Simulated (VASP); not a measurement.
Calculation: PBE GGA, VASP's PBE PAW potentials (set 64) (plane waves; VASP).

VASP input:

KPOINTS:
```
Automatic mesh
0
Gamma
10 10 6
0 0 0
```

### POSCAR
```
MnAs
1
    1.7184885855    -2.9765088012    -0.0000000000
    1.7184885855     2.9765088012     0.0000000000
    0.0000000000    -0.0000000000     5.2394352814
Mn As
2 2
Direct
  1.0000000000   1.0000000000   0.5000000000
  1.0000000000   1.0000000000   1.0000000000
  0.3333330000   0.6666670000   0.2500000000
  0.6666670000   0.3333330000   0.7500000000
```

**INCAR**
```
# general
SYSTEM  = MnAs
PREC    = Accurate
ENCUT   = 500
LREAL   = .FALSE.
LASPH   = .TRUE.

# electronic loop
EDIFF   = 1E-6
NELM    = 100
ALGO    = Normal
LMAXMIX = 4

# smearing
ISMEAR  = 1
SIGMA   = 0.1

# functional
GGA     = PE

# spin
ISPIN   = 2
MAGMOM  = 2*2.9 2*-0.1

# ions
IBRION  = 2
NSW     = 40
ISIF    = 3
EDIFFG  = -0.02
PSTRESS = 200

# output
LWAVE   = .FALSE.
LCHARG  = .FALSE.
LORBIT  = 10
```

POTCAR, in this order: Mn_pv As (PBE.64 set). Program: vasp_std.

Q: Predict the energy per atom (σ→0), cell moment, band gap (on the k-mesh).

A: 
- energy per atom (σ→0): -669.1 kJ/mol-atom
- cell moment: 3.90 μB
- band gap (on the k-mesh): none (metal, semimetal or under 0.01 eV)

File OSZICAR:
```
...
DAV:   9    -0.277366626547E+02    0.15576E-01   -0.69376E-02  6018   0.268E+00    0.680E-01
DAV:  10    -0.277375302031E+02   -0.86755E-03   -0.51360E-03  5741   0.500E-01    0.233E-01
DAV:  11    -0.277376687531E+02   -0.13855E-03   -0.55168E-04  6306   0.214E-01    0.736E-02
DAV:  12    -0.277376677597E+02    0.99342E-06   -0.70305E-05  5947   0.796E-02    0.309E-02
DAV:  13    -0.277376712982E+02   -0.35385E-05   -0.12505E-05  5975   0.292E-02    0.969E-03
DAV:  14    -0.277376728521E+02   -0.15539E-05   -0.15564E-06  4175   0.844E-03    0.379E-03
DAV:  15    -0.277376727819E+02    0.70219E-07   -0.39223E-07  2869   0.451E-03
   1 F= -.21046724E+02 E0= -.21047106E+02  d E =-.210467E+02  mag=     3.8990
```

The compound is MnAs in the NiAs type structure. It was relaxed first under an external pressure of 20 GPa, and only ferromagnetic order was set here. F and E0 in the last line of OSZICAR include the pressure–volume term from PSTRESS; the energy per atom above leaves it out.
